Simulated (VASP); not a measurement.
# Gap, carriers and strain in BiP (F-43m)

The runs below take BiP at its given cell and follow the band edges through several levels. The cell is generated by rule, not measured, and may not be a known phase.

Method: PBE; plane waves and PAW (Bi_d, P), in the first sound run; inputs show where later runs differ, in VASP 6.6.1.

This is a report of a sequence of runs, with most program output left out.

The structure was built from a prototype and need not be the compound's stable phase.

## 1. Starting point

Symmetry: F-43m, No. 216, cubic system. The conventional cell has a = 5.958 Å, b = 5.958 Å, c = 5.958 Å, α = 90.00°, β = 90.00°, γ = 90.00°. Bi has 4 P at 2.58 Å nearest. Nearest to P lie 4 Bi at 2.58 Å. Farther neighbours are not listed.

Coordinates:

```cif
data_structure
_symmetry_space_group_name_H-M 'P 1'
_symmetry_Int_Tables_number 1
_cell_length_a 4.2131
_cell_length_b 4.2131
_cell_length_c 4.2131
_cell_angle_alpha 60.000
_cell_angle_beta 60.000
_cell_angle_gamma 60.000
_cell_volume 52.88
loop_
_atom_site_label
_atom_site_type_symbol
_atom_site_fract_x
_atom_site_fract_y
_atom_site_fract_z
_atom_site_occupancy
Bi1 Bi 0.00000 0.00000 0.00000 1
P2 P 0.25000 0.25000 0.25000 1
```

## 2. Relaxation of the atoms

The cell is kept as given; the atoms are relaxed first, so that no residual force shifts the band edges.

The input, INCAR:

```
SYSTEM = BiP
PREC = Accurate
ENCUT = 400
EDIFF = 1E-06
NELM = 100
ISMEAR = 0
SIGMA = 0.02
LREAL = .FALSE.
ALGO = Normal
GGA = PE
NBANDS = 16
LORBIT = 11
LWAVE = .FALSE.
LCHARG = .FALSE.
KPAR = 4
IBRION = 2
NSW = 40
ISIF = 2
EDIFFG = -0.005
```

The input, POSCAR:

```
BiP
1.0
    0.0000000000      2.9791300000      2.9791300000
    2.9791300000      0.0000000000      2.9791300000
    2.9791300000      2.9791300000      0.0000000000
Bi P
1 1
Direct
    0.0000000000      0.0000000000      0.0000000000
    0.2500000000      0.2500000000      0.2500000000
```

The input, KPOINTS:

```
Automatic mesh
0
Gamma
8 8 8
0 0 0
```

PAW data sets: Bi_d and P (PBE family, release 64).

The run is started by

```sh
mpirun -np 4 vasp_std
```

The job ended after 7.2 s (4 MPI ranks of AMD EPYC 7R43, shared host; peak memory 0.5 GiB).

The k-mesh is coarse for a metal. The run keeps the 24 symmetry operations of its start, so it cannot find a distortion of lower symmetry.

The forces vanish from the start, and no atom moves.

This step gave:

| Item | Value |
| --- | --- |
| SCF cycles | 12 |
| electrons | 20 |
| bands | 16 |
| irreducible k-points | 29 |
| symmetry operations | 24 |
| free energy (TOTEN) | -7.795 eV |
| energy at zero smearing | -7.795 eV |
| Fermi energy | 6.998 eV |
| pressure | 18.62 GPa |
| metallic | yes |

## 3. Bands on a dense mesh

A dense even mesh and a path are solved together, since either alone can miss a band edge.

INCAR, as its differences from that of step 2:

```diff
@@ -10,3 +10,3 @@
 GGA = PE
-NBANDS = 16
+NBANDS = 22
 LORBIT = 11
@@ -15,5 +15,2 @@
 KPAR = 4
-IBRION = 2
-NSW = 40
 ISIF = 2
-EDIFFG = -0.005
```

POSCAR is that of step 2.

The input, KPOINTS:

```
Automatic mesh
0
Gamma
12 12 12
0 0 0
```

The input, KPOINTS_OPT:

```
Line mode
24
Line-mode
Reciprocal
  0.00000000   0.00000000   0.00000000 GAMMA
  0.50000000   0.00000000   0.50000000 X

  0.50000000   0.00000000   0.50000000 X
  0.50000000   0.25000000   0.75000000 W

  0.50000000   0.25000000   0.75000000 W
  0.37500000   0.37500000   0.75000000 K

  0.37500000   0.37500000   0.75000000 K
  0.00000000   0.00000000   0.00000000 GAMMA

  0.00000000   0.00000000   0.00000000 GAMMA
  0.50000000   0.50000000   0.50000000 L

  0.50000000   0.50000000   0.50000000 L
  0.62500000   0.25000000   0.62500000 U

  0.62500000   0.25000000   0.62500000 U
  0.50000000   0.25000000   0.75000000 W

  0.50000000   0.25000000   0.75000000 W
  0.50000000   0.50000000   0.50000000 L

  0.50000000   0.50000000   0.50000000 L
  0.37500000   0.37500000   0.75000000 K

  0.62500000   0.25000000   0.62500000 U
  0.50000000   0.00000000   0.50000000 X
```

The run is started by

```sh
mpirun -np 4 vasp_std
```

Wall time 60 s (4 MPI ranks); peak memory 0.75 GiB; 3.9 min of CPU time.

Numbers from this step:

```
bands                   : 22
irreducible k-points    : 72
free energy (TOTEN)     : -7.839 eV
energy at zero smearing : -7.839 eV
Fermi energy            : 7.032 eV
pressure                : 18.24 GPa
```

The electronic bands at the labelled points (eV, zero at the Fermi level; # counts the bands kept):

```tsv
point	#1	#2	#3	#4	#5	#6	#7	#8
Γ	-4.89	-2.28	-2.28	-2.28	0.69	0.69	0.69	4.32
0.48 of the way	-7.71	-3.78	-3.78	-0.76	-0.19	3.03	3.03	4.73
X	-11.06	-4.76	-4.76	-0.99	-0.88	6.07	6.07	6.44
0.48 of the way	-11.03	-5.06	-4.99	-0.32	-0.01	4.71	4.81	6.92
W	-11.00	-5.35	-5.22	0.67	2.12	2.19	3.55	7.09
0.52 of the way	-10.85	-5.55	-4.75	-0.10	1.46	3.46	4.08	6.27
K	-10.77	-5.63	-4.39	-0.76	1.40	4.46	4.48	5.36
0.52 of the way	-7.98	-4.39	-2.94	-1.16	1.57	1.65	2.57	5.69
Γ	-4.89	-2.28	-2.28	-2.28	0.69	0.69	0.69	4.32
0.52 of the way	-7.69	-3.01	-3.01	-2.32	1.63	1.63	2.49	6.02
L	-9.80	-3.43	-3.43	-2.69	1.93	1.93	4.75	6.35
0.52 of the way	-10.04	-5.18	-3.87	-0.92	1.75	2.94	4.10	6.24
U	-10.77	-5.63	-4.39	-0.76	1.40	4.46	4.48	5.36
0.52 of the way	-10.86	-5.54	-4.81	0.00	1.48	3.35	4.01	6.37
W	-11.00	-5.35	-5.22	0.67	2.12	2.19	3.55	7.09
0.52 of the way	-10.08	-5.22	-4.03	-0.63	1.59	2.92	4.28	5.82
L	-9.80	-3.43	-3.43	-2.69	1.93	1.93	4.75	6.35
0.52 of the way	-10.04	-5.18	-3.87	-0.92	1.75	2.94	4.10	6.24
K	-10.77	-5.63	-4.39	-0.76	1.40	4.46	4.48	5.36
jump to U	-10.77	-5.63	-4.39	-0.76	1.40	4.46	4.48	5.36
0.48 of the way	-11.02	-5.16	-4.65	-0.89	-0.08	5.21	5.48	6.38
X	-11.06	-4.76	-4.76	-0.99	-0.88	6.07	6.07	6.44
```

Of the projections kept (Bi, P), the largest for each band there; the rest of the weight can lie on other orbitals:

```tsv
point	#1	#2	#3	#4	#5	#6	#7	#8
Γ	P 0.51	P 0.58	P 0.58	P 0.58	Bi 0.80	Bi 0.80	Bi 0.80	Bi 0.77
X	P 0.82	Bi 0.53	Bi 0.53	P 0.59	Bi 0.73	Bi 0.58	Bi 0.58	P 0.82
W	P 0.83	Bi 0.59	Bi 0.52	P 0.72	Bi 0.76	P 0.67	Bi 0.99	P 0.60
K	P 0.66	Bi 0.57	Bi 0.53	Bi 0.52	P 0.57	Bi 0.71	Bi 0.60	P 0.55
Γ	P 0.51	P 0.58	P 0.58	P 0.58	Bi 0.80	Bi 0.80	Bi 0.80	Bi 0.77
L	Bi 0.50	P 0.51	Bi 0.50	Bi 0.52	Bi 0.72	Bi 0.72	P 0.70	P 0.68
```

At 18.2 GPa the cell is away from the equilibrium volume of this level: left free, it would expand.

## 4. Bands with spin-orbit coupling

This step: PBE, spin-orbit coupling; plane waves and PAW (Bi_d, P); invented cell (VASP 6.6.1).

Spin-orbit coupling can split and shift the band edges, more so for heavy elements, so the bands are solved again with spinors.

INCAR, as its differences from that of step 3:

```diff
@@ -10,3 +10,8 @@
 GGA = PE
-NBANDS = 22
+LNONCOLLINEAR = .TRUE.
+MAGMOM = 0 0 0 0 0 0
+NBANDS = 32
+GGA_COMPAT = .FALSE.
+LASPH = .TRUE.
+LSORBIT = .TRUE.
 LORBIT = 11
```

POSCAR is that of step 3.

The input, KPOINTS:

```
Automatic mesh
0
Gamma
8 8 8
0 0 0
```

KPOINTS_OPT, as its differences from that of step 3:

```diff
@@ -1,3 +1,3 @@
 Line mode
-24
+16
 Line-mode
```

The run is started by

```sh
mpirun -np 4 vasp_ncl
```

Wall time 1.9 min (4 MPI ranks); peak memory 1.1 GiB; 7.7 min of CPU time.

LASPH is on here and off in scalar runs of this session, so a comparison with those holds both changes.

Numbers from this step:

```yaml
scf_cycles: 13
bands: 32
irreducible_k_points: 43
free_energy_toten: -8.477 eV
energy_at_zero_smearing: -8.477 eV
fermi_energy: 6.944 eV
pressure: 18.94 GPa
```

The spin moment in the PAW sphere vanishes on all atoms.

On-site spin-orbit energy by atom:

```tsv
atom	on-site spin-orbit energy (eV)
Bi1	-1.43
P2	0.00
```

The electronic bands at the labelled points (eV, zero at the Fermi level; # counts the bands kept):

```tsv
point	#5	#6	#7	#8	#9	#10	#11	#12
Γ	-2.00	-2.00	-2.00	-2.00	-0.03	-0.03	1.25	1.25
0.47 of the way	-3.39	-3.39	-0.66	-0.66	-0.17	-0.17	2.66	2.66
X	-4.41	-4.41	-0.90	-0.90	-0.78	-0.78	5.46	5.46
0.53 of the way	-4.74	-4.72	-0.18	-0.09	0.07	0.46	3.97	4.46
W	-4.98	-4.93	0.75	0.78	1.42	2.22	2.31	2.72
0.47 of the way	-4.85	-4.55	-0.01	0.19	1.32	1.69	3.01	3.59
K	-4.37	-4.24	-0.70	-0.66	1.31	1.58	3.80	4.33
0.53 of the way	-2.97	-2.77	-1.28	-0.97	0.97	1.43	1.94	2.04
Γ	-2.00	-2.00	-2.00	-2.00	-0.03	-0.03	1.25	1.25
0.53 of the way	-2.70	-2.68	-2.18	-2.18	1.21	1.21	2.12	2.14
L	-3.08	-3.08	-2.55	-2.55	1.65	1.65	2.31	2.31
0.47 of the way	-3.81	-3.66	-1.09	-0.85	1.68	1.70	2.79	2.88
U	-4.37	-4.24	-0.70	-0.66	1.31	1.58	3.80	4.33
0.47 of the way	-4.77	-4.48	-0.17	0.04	1.32	1.65	3.15	3.73
W	-4.98	-4.93	0.75	0.78	1.42	2.22	2.31	2.72
0.47 of the way	-4.28	-3.89	-0.51	-0.22	1.40	1.86	2.90	3.06
L	-3.08	-3.08	-2.55	-2.55	1.65	1.65	2.31	2.31
0.47 of the way	-3.81	-3.66	-1.09	-0.85	1.68	1.70	2.79	2.88
K	-4.37	-4.24	-0.70	-0.66	1.31	1.58	3.80	4.33
jump to U	-4.37	-4.24	-0.70	-0.66	1.31	1.58	3.80	4.33
0.53 of the way	-4.54	-4.45	-0.81	-0.81	-0.29	-0.01	4.81	5.14
X	-4.41	-4.41	-0.90	-0.90	-0.78	-0.78	5.46	5.46
```

Of the projections kept (Bi, P), the largest for each band there; the rest of the weight can lie on other orbitals:

```tsv
point	#5	#6	#7	#8	#9	#10	#11	#12
Γ	P 0.65	P 0.65	P 0.65	P 0.65	Bi 0.54	Bi 0.54	Bi 0.88	Bi 0.88
X	Bi 0.50	Bi 0.50	P 0.59	P 0.59	Bi 0.72	Bi 0.72	Bi 0.55	Bi 0.55
W	Bi 0.57	Bi 0.51	P 0.72	P 0.72	Bi 0.75	P 0.68	P 0.66	Bi 0.77
K	Bi 0.53	Bi 0.51	Bi 0.54	Bi 0.50	P 0.54	P 0.60	Bi 0.59	Bi 0.63
Γ	P 0.65	P 0.65	P 0.65	P 0.65	Bi 0.54	Bi 0.54	Bi 0.88	Bi 0.88
L	P 0.55	P 0.55	Bi 0.51	Bi 0.51	Bi 0.63	Bi 0.63	Bi 0.78	Bi 0.78
```

## 5. Orbitals for bands with HSE06

This step: PBE; plane waves and PAW (Bi_d, P); invented cell (VASP 6.6.1).

The hybrid starts from PBE orbitals, which saves many expensive cycles.

The input, INCAR:

```
SYSTEM = BiP
PREC = Accurate
ENCUT = 400
EDIFF = 1E-05
NELM = 100
ISMEAR = 0
SIGMA = 0.02
LREAL = .FALSE.
ALGO = Normal
GGA = PE
NBANDS = 16
LORBIT = 11
LWAVE = .TRUE.
LCHARG = .FALSE.
KPAR = 4
```

POSCAR is that of step 4.

The input, KPOINTS:

```
Automatic mesh
0
Gamma
4 4 4
0 0 0
```

The run is started by

```sh
mpirun -np 4 vasp_std
```

Wall time 3.4 s (4 MPI ranks); peak memory 0.44 GiB.

Numbers from this step:

| Quantity | Value |
| --- | --- |
| SCF cycles | 11 |
| bands | 16 |
| irreducible k-points | 8 |
| free energy (TOTEN) | -8.080 eV |
| energy at zero smearing | -8.079 eV |
| Fermi energy | 6.820 eV |
| pressure | 16.40 GPa |

The run ends at a pressure of 16.40 GPa.

## 6. Bands with HSE06

This step: HSE06; plane waves and PAW (Bi_d, P); invented cell (VASP 6.6.1).

A quarter of screened exact exchange corrects much of the semilocal gap error; its cost forces a coarser mesh.

The input, INCAR:

```
SYSTEM = BiP
PREC = Accurate
ENCUT = 400
EDIFF = 1E-06
NELM = 100
ISMEAR = 0
SIGMA = 0.02
LREAL = .FALSE.
ALGO = Normal
LHFCALC = .TRUE.
AEXX = 0.25
GGA = PE
HFSCREEN = 0.2
LASPH = .TRUE.
NBANDS = 16
PRECFOCK = Fast
LORBIT = 11
LWAVE = .FALSE.
LCHARG = .FALSE.
KPAR = 4
ISIF = 2
```

POSCAR is that of step 5.

KPOINTS is that of step 5.

KPOINTS_OPT, as its differences from that of step 4:

```diff
@@ -1,3 +1,3 @@
 Line mode
-16
+8
 Line-mode
```

The WAVECAR or CHGCAR of an earlier step is read.

The run is started by

```sh
mpirun -np 4 vasp_std
```

Elapsed: 6 min, on 4 MPI ranks; peak memory 0.94 GiB.

The k-mesh is coarse for exact exchange; levels may shift by about 0.1 eV on a finer one. The PAW data sets were made with PBE, which is usual practice but a small mismatch for other functionals.

Numbers from this step:

```yaml
scf_cycles: 10
free_energy_toten: -9.756 eV
energy_at_zero_smearing: -9.756 eV
fermi_energy: 6.783 eV
pressure: 14.81 GPa
```

The electronic bands at the labelled points (eV, zero at the Fermi level; # counts the bands kept):

```tsv
point	#1	#2	#3	#4	#5	#6	#7	#8
Γ	-5.28	-2.59	-2.59	-2.59	1.04	1.04	1.04	4.83
0.43 of the way	-8.11	-4.03	-4.03	-0.72	-0.03	3.21	3.21	5.37
X	-12.45	-5.31	-5.31	-1.02	-0.77	6.95	6.95	7.20
0.43 of the way	-12.43	-5.60	-5.56	-0.38	0.02	5.67	5.68	7.75
W	-12.38	-5.98	-5.87	0.93	2.59	2.63	4.03	7.98
0.43 of the way	-12.19	-6.18	-5.45	0.29	1.89	3.79	4.48	7.30
K	-12.04	-6.31	-4.91	-0.71	1.78	5.10	5.22	5.99
0.43 of the way	-9.60	-5.45	-3.59	-0.93	2.38	2.54	3.12	6.37
Γ	-5.28	-2.59	-2.59	-2.59	1.04	1.04	1.04	4.83
0.57 of the way	-8.90	-3.46	-3.46	-2.54	2.14	2.14	3.31	6.61
L	-10.91	-3.85	-3.85	-2.90	2.37	2.37	5.42	7.04
0.43 of the way	-11.07	-5.49	-4.20	-1.17	2.11	3.17	4.97	7.22
U	-12.04	-6.31	-4.91	-0.71	1.78	5.10	5.22	5.99
0.57 of the way	-12.19	-6.18	-5.45	0.29	1.89	3.79	4.48	7.30
W	-12.38	-5.98	-5.87	0.93	2.59	2.63	4.03	7.98
0.43 of the way	-11.38	-6.07	-4.77	-0.17	2.01	3.50	5.05	6.07
L	-10.91	-3.85	-3.85	-2.90	2.37	2.37	5.42	7.04
0.43 of the way	-11.07	-5.49	-4.20	-1.17	2.11	3.17	4.97	7.22
K	-12.04	-6.31	-4.91	-0.71	1.78	5.10	5.22	5.99
jump to U	-12.04	-6.31	-4.91	-0.71	1.78	5.10	5.22	5.99
0.57 of the way	-12.42	-5.66	-5.24	-0.89	-0.18	6.14	6.49	7.29
X	-12.45	-5.31	-5.31	-1.02	-0.77	6.95	6.95	7.20
```

Of the projections kept (Bi, P), the largest for each band there; the rest of the weight can lie on other orbitals:

```tsv
point	#1	#2	#3	#4	#5	#6	#7	#8
Γ	Bi 0.51	P 0.58	P 0.58	P 0.58	Bi 0.81	Bi 0.81	Bi 0.81	Bi 0.77
X	P 0.82	Bi 0.53	Bi 0.53	P 0.56	Bi 0.74	Bi 0.58	Bi 0.58	P 0.82
W	P 0.83	Bi 0.59	Bi 0.52	P 0.70	Bi 0.77	P 0.67	Bi 1.00	P 0.59
K	P 0.56	Bi 0.56	Bi 0.52	Bi 0.53	P 0.55	Bi 0.71	Bi 0.61	P 0.54
Γ	Bi 0.51	P 0.58	P 0.58	P 0.58	Bi 0.81	Bi 0.81	Bi 0.81	Bi 0.77
L	Bi 0.54	P 0.51	P 0.51	Bi 0.54	Bi 0.73	Bi 0.73	P 0.69	P 0.69
```

## 7. Summary of results

| Quantity | Value |
| --- | --- |
| gap, PBE | none |
| gap with spin-orbit coupling | none |
| gap, HSE06 without spin-orbit coupling | none |

At this level the bands overlap or touch. Masses were not obtained, since there is no gap at this level. The strain response was not obtained, since there is no gap at this level.

[Lines on the potential files, build, host, timing and source positions are cut from VASP's logs without a mark.]

[Logs are printed without paths, hosts, clocks, repeated set-up lines and the standing remarks that a program may print on its own settings, such as how far it seeks lower states.]

[Hosts, paths, dates, database ids (printed as entryN), source tags and the programs' standing remarks are cut or masked in the printed files.]

[In band tables of VASP the shares of atoms and orbitals are scaled to a sum of 1 inside the atoms' spheres.]
